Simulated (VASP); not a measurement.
Output of a VASP run:

**OSZICAR**
```
       N       E                     dE             d eps       ncg     rms          rms(c)
DAV:   1     0.876332062318E+03    0.87633E+03   -0.51129E+04  1312   0.137E+03
DAV:   2     0.278368380518E+02   -0.84850E+03   -0.82088E+03  1520   0.389E+02
DAV:   3    -0.552545895631E+02   -0.83091E+02   -0.81854E+02  1432   0.114E+02
DAV:   4    -0.573131021280E+02   -0.20585E+01   -0.20517E+01  1448   0.180E+01
DAV:   5    -0.573486858508E+02   -0.35584E-01   -0.35574E-01  1472   0.217E+00    0.248E+01
DAV:   6    -0.458401566196E+02    0.11509E+02   -0.59371E+01  2016   0.578E+01    0.203E+01
DAV:   7    -0.459180850689E+02   -0.77928E-01   -0.77512E+00  1360   0.132E+01    0.126E+01
DAV:   8    -0.458826033323E+02    0.35482E-01   -0.39044E+00  1528   0.839E+00    0.435E+00
DAV:   9    -0.456345003141E+02    0.24810E+00   -0.71717E-01  1656   0.519E+00    0.158E+00
DAV:  10    -0.456154517712E+02    0.19049E-01   -0.17060E-01  1448   0.167E+00    0.718E-01
DAV:  11    -0.456152088025E+02    0.24297E-03   -0.11586E-02  1432   0.514E-01    0.536E-01
DAV:  12    -0.456137343300E+02    0.14745E-02   -0.12169E-02  1536   0.580E-01    0.332E-01
DAV:  13    -0.456128481153E+02    0.88621E-03   -0.65992E-03  1496   0.491E-01    0.209E-01
DAV:  14    -0.456127578545E+02    0.90261E-04   -0.27555E-03  1552   0.193E-01    0.105E-01
DAV:  15    -0.456127727543E+02   -0.14900E-04   -0.21028E-03  1616   0.195E-01    0.654E-02
DAV:  16    -0.456128141713E+02   -0.41417E-04   -0.39283E-04  1464   0.136E-01    0.280E-02
DAV:  17    -0.456129158932E+02   -0.10172E-03   -0.10484E-04  1448   0.709E-02    0.322E-02
DAV:  18    -0.456131895307E+02   -0.27364E-03   -0.20933E-04  1280   0.668E-02    0.325E-02
DAV:  19    -0.456134162207E+02   -0.22669E-03   -0.66037E-05  1160   0.295E-02    0.226E-02
DAV:  20    -0.456134937635E+02   -0.77543E-04   -0.79817E-06   984   0.133E-02    0.124E-02
DAV:  21    -0.456135486358E+02   -0.54872E-04   -0.37947E-06   896   0.880E-03    0.327E-03
DAV:  22    -0.456135781913E+02   -0.29556E-04   -0.31862E-06   960   0.623E-03    0.379E-03
DAV:  23    -0.456135834545E+02   -0.52632E-05   -0.77276E-07   944   0.329E-03
   1 F= -.45613583E+02 E0= -.45612070E+02  d E =-.456136E+02
       N       E                     dE             d eps       ncg     rms          rms(c)
DAV:   1    -0.456143418709E+02   -0.76368E-03   -0.57607E-01  1384   0.292E+00    0.877E-02
DAV:   2    -0.456145820346E+02   -0.24016E-03   -0.31616E-03  1440   0.247E-01    0.366E-02
DAV:   3    -0.456145731157E+02    0.89189E-05   -0.86853E-05  1400   0.408E-02    0.296E-02
DAV:   4    -0.456145711973E+02    0.19184E-05   -0.77012E-05   960   0.391E-02
   2 F= -.45614571E+02 E0= -.45613064E+02  d E =-.987743E-03
       N       E                     dE             d eps       ncg     rms          rms(c)
DAV:   1    -0.456146964601E+02   -0.12334E-03   -0.13181E+00  1312   0.442E+00    0.134E-01
DAV:   2    -0.456152420764E+02   -0.54562E-03   -0.72532E-03  1424   0.373E-01    0.519E-02
DAV:   3    -0.456152187435E+02    0.23333E-04   -0.17311E-04  1480   0.671E-02    0.446E-02
DAV:   4    -0.456152134658E+02    0.52777E-05   -0.13018E-04  1040   0.592E-02    0.296E-02
DAV:   5    -0.456152059000E+02    0.75658E-05   -0.92896E-05  1336   0.462E-02
   3 F= -.45615206E+02 E0= -.45613722E+02  d E =-.162245E-02
```

**OUTCAR**
```
------------------------ aborting loop because EDIFF is reached ----------------------------------------
  FORCE on cell =-STRESS in cart. coord.  units (eV):
  Direction    XX          YY          ZZ          XY          YZ          ZX
  --------------------------------------------------------------------------------------
  Total       -5.1115784     -5.1115784     -1.3210840      0.0000000      0.0000000      0.0000000
  in kB      -24.1827890    -24.1827890     -6.2500257      0.0000000      0.0000000      0.0000000
  external PRESSURE =     -18.2052012 kB  Pullay stress =       0.0000000 kB
  volume of cell :      338.66
      direct lattice vectors                 reciprocal lattice vectors
     3.381813886  0.000000000  0.000000000     0.295699300  0.000000000  0.000000000
     0.000000000  3.381813886  0.000000000     0.000000000  0.295699300  0.000000000
     0.000000000  0.000000000 29.611459611     0.000000000  0.000000000  0.033770709
 POSITION                                       TOTAL-FORCE (eV/Angst)
 -----------------------------------------------------------------------------------
      0.00000      1.69091      8.83733        -0.000000      0.000000      0.009473
      1.69091      0.00000     11.21005        -0.000000      0.000000      0.003735
      0.00000      1.69091     13.60923         0.000000     -0.000000     -0.005382
      1.69091      0.00000     16.00223        -0.000000      0.000000      0.005382
      0.00000      1.69091     18.40141        -0.000000      0.000000     -0.003735
      1.69091      0.00000     20.77413         0.000000      0.000000     -0.009473
      0.00000      1.69091     11.21853        -0.000000      0.000000      0.004272
      1.69091      0.00000      8.82484         0.000000      0.000000     -0.005402
      0.00000      1.69091     16.00052        -0.000000     -0.000000      0.017640
      1.69091      0.00000     13.61094        -0.000000      0.000000     -0.017640
      0.00000      1.69091     20.78662        -0.000000      0.000000      0.005402
      1.69091      0.00000     18.39293         0.000000      0.000000     -0.004272
 -----------------------------------------------------------------------------------
    total drift:                                0.000000      0.000000     -0.000000
  FREE ENERGIE OF THE ION-ELECTRON SYSTEM (eV)
  ---------------------------------------------------
  free  energy   TOTEN  =       -45.6152059000 eV

  energy  without entropy=      -45.6122387125  energy(sigma->0) =      -45.61372231

 reached required accuracy - stopping structural energy minimisation
```
(Selected blocks of OUTCAR.)

File POSCAR:
```
CdO(100) slab
1
    3.3818138864     0.0000000000     0.0000000000
    0.0000000000     3.3818138864    -0.0000000000
   -0.0000000000    -0.0000000000    29.6114596113
Cd O
6 6
Direct
  0.0000000000   0.5000000000   0.2981100000
  0.5000000000   0.0000000000   0.3788660000
  0.0000000000   0.5000000000   0.4596220000
  0.5000000000   0.0000000000   0.5403780000
  0.0000000000   0.5000000000   0.6211340000
  0.5000000000   0.0000000000   0.7018900000
  0.0000000000   0.5000000000   0.3788660000
  0.5000000000   0.0000000000   0.2981100000
  0.0000000000   0.5000000000   0.5403780000
  0.5000000000   0.0000000000   0.4596220000
  0.0000000000   0.5000000000   0.7018900000
  0.5000000000   0.0000000000   0.6211340000
```

### Question
Write an INCAR and KPOINTS that could have produced this output.

### Answer
One answer among several that fit: the input of the run itself, PBE GGA, plane waves, VASP's PBE PAW potentials (set 64).

**KPOINTS**
```
Automatic mesh
0
G
6 6 1
```

### INCAR
```
SYSTEM = CdO(100) slab
PREC = Normal; ENCUT = 450; LREAL = .False.
LASPH = .True.
EDIFF = 1E-5; NELM = 100; NELMIN = 4
ALGO = Normal; LMAXMIX = 4
ISMEAR = 0; SIGMA = 0.05
GGA = PE
IBRION = 2; NSW = 50; ISIF = 2
EDIFFG = -0.03
LWAVE = .True.; LCHARG = .False.
DIPOL = 0.5 0.5 0.5
LDIPOL = .True.; IDIPOL = 3
```

POTCAR, in this order: Cd O (PBE.64 set). Program: vasp_std.

At this cut-off the stress carries a Pulay error, which pulls relaxed volumes low.

The cell is a thin slab with vacuum, built from CdO (rock salt): (100) face.
